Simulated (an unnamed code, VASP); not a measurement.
**Two plane-wave programs on Sr2Sb2O**

```
Sr Sb O
1.0
     3.63011    0.00000    0.00000
    -1.81506    3.14377    0.00000
     0.00000    0.00000    8.63056
Sr Sb O
2 2 1
Direct
  0.33333 0.66667 0.90833
  0.66667 0.33333 0.09167
  0.66667 0.33333 0.66634
  0.33333 0.66667 0.33366
  0.00000 0.00000 0.00000
```

Alike in both runs: task relaxation of cell and atoms; functional PBE; dispersion D3(BJ); k mesh 6 × 6 × 2; occupations gaussian, width 0.1 eV; no spin polarisation.

|  | VASP | unnamed code |
| --- | --- | --- |
| version | VASP 6.6.1 | unnamed code |
| potentials or method | VASP PAW PBE potentials, release 64 (Sr_sv, Sb, O) | scalar-relativistic, plane waves, PAW |
| plane-wave cutoff (eV) | 600 | 420 |
| valence electrons in the cell | 36 | 56 |

```csv
,VASP,unnamed code,unnamed code less VASP
"gap on the k mesh at the Fermi level, each at its own relaxed structure (eV)",none,none,-
relaxed volume (Å³/atom),25.60,25.72,+0.127
relaxed cell length with the largest relative difference (Å),11.276,9.392,-1.8839
energy change over the relaxation (meV/atom),-1139,-1171,-32.2
```

A gap of «none» marks a metal or a gap that the smearing closes. One of these differences is far larger than is usual between the two programs; its cause wasn't traced. The two sets of potentials don't hold the same shells in valence.

Caveats: the k mesh is coarse (spacing up to 0.36 Å⁻¹), so the values aren't converged; the volume moved by over 15 % (VASP); pairwise dispersion overbinds metals, which lowers pressure and volume. The runs have no spin-orbit coupling, so splittings on Sb are missing.

How long it took:

- unnamed code: 41 s of wall time on 1 thread of an Arm Neoverse V1, started by `dft run input.yaml --threads 1 --pin off --max-ram 2048MiB --backend cpu --events-out ev --progress --plain --runs-dir out`.

Each run was timed once on a host shared with other jobs, which can slow it. The unnamed code's time covers its whole relaxation, of 11 steps. The unnamed code was a development build. These times show the scale of the cost.
